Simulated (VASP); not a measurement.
Input:

```yaml
crystal:
  lattice:
    - [0.00000, 2.19902, 2.19902]
    - [2.19902, 0.00000, 2.19902]
    - [2.19902, 2.19902, 0.00000]
  atoms:
    - { symbol: V, position: [0.00000, 0.00000, 0.00000] }
    - { symbol: O, position: [0.25000, 0.25000, 0.25000] }
```

The numbers are results of LDA (Ceperley-Alder, Perdew-Zunger), VASP's LDA PAW potentials (set 64) (plane waves; VASP), not measurements. Numerical set-up: 520 eV cut-off, 16×16×16 Γ-centred mesh, tetrahedra with Blöchl corrections, potentials V_sv O.

Q: Tabulate the total density of states (states/eV per cell) against energy (eV; zero at the valence-band maximum or, without a gap, the Fermi level).

A: 
(E (eV), DOS (states/eV)): (-9.93, 0.00); (-9.41, 0.00); (-8.79, 0.93); (-8.28, 4.15); (-7.66, 1.37); (-7.14, 3.63); (-6.62, 0.96); (-6.01, 0.00); (-5.49, 0.00); (-4.87, 0.00); (-4.36, 0.00); (-3.74, 0.00); (-3.22, 0.00); (-2.71, 0.00); (-2.09, 0.79); (-1.57, 0.95); (-0.95, 0.92); (-0.44, 2.19); (0.18, 3.15); (0.70, 2.69); (1.21, 0.23); (1.83, 2.68); (2.35, 4.26); (2.97, 1.45); (3.48, 0.00)
Within 2 eV below the Fermi level the largest weight inside VASP's projection spheres is V d.

The structure was generated: VO was put into the zinc blende type (F-43m), which need not be its known phase. It was relaxed first, which changed the volume by -34 %. The run is not spin-polarised, so no magnetic state was tried. The electron count is odd and the run is not spin-polarised, which forces a metal.
